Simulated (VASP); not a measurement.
A convergence study with VASP on Li (bcc): one setting is varied, all else stays as given below, so the limit is that of these other settings. The cell's lengths are 1 % over those of the tabulated start, so it is off equilibrium.

```
CELL_PARAMETERS angstrom
     -1.76245     1.76245     1.76245
      1.76245    -1.76245     1.76245
      1.76245     1.76245    -1.76245
ATOMIC_POSITIONS crystal
  Li 0.00000 0.00000 0.00000
```

All values below come from PBE GGA, VASP's PBE PAW potentials (set 64) (plane waves; VASP). The tightest run used: 1000 eV cut-off, 16×16×16 Γ-centred mesh, first-order Methfessel-Paxton smearing of 0.10 eV, potentials Li_sv.

```csv
setting,E (eV/atom),pressure (GPa),plane waves
ENCUT = 250,-3.4085,-7.56,212
ENCUT = 300,-2.3297,-8.12,276
ENCUT = 350,-1.9849,-6.88,337
ENCUT = 400,-1.9094,-4.21,420
ENCUT = 450,-1.9008,-2.00,490
```

Q: These are the cheaper rows. Estimate the results at ENCUT = 1000, and how far the last row shown lies from them.

A: 
```tsv
quantity	tightest run	last row shown is off by
E (eV/atom)	-1.8997	-0.0011
pressure (GPa)	-0.97	-1.04
```

Left out are rungs that failed or repeat a setting and relaxations that didn't move; long series are thinned to 24 rows.

The compound is Li in the bcc structure. The cell was not relaxed at this level.
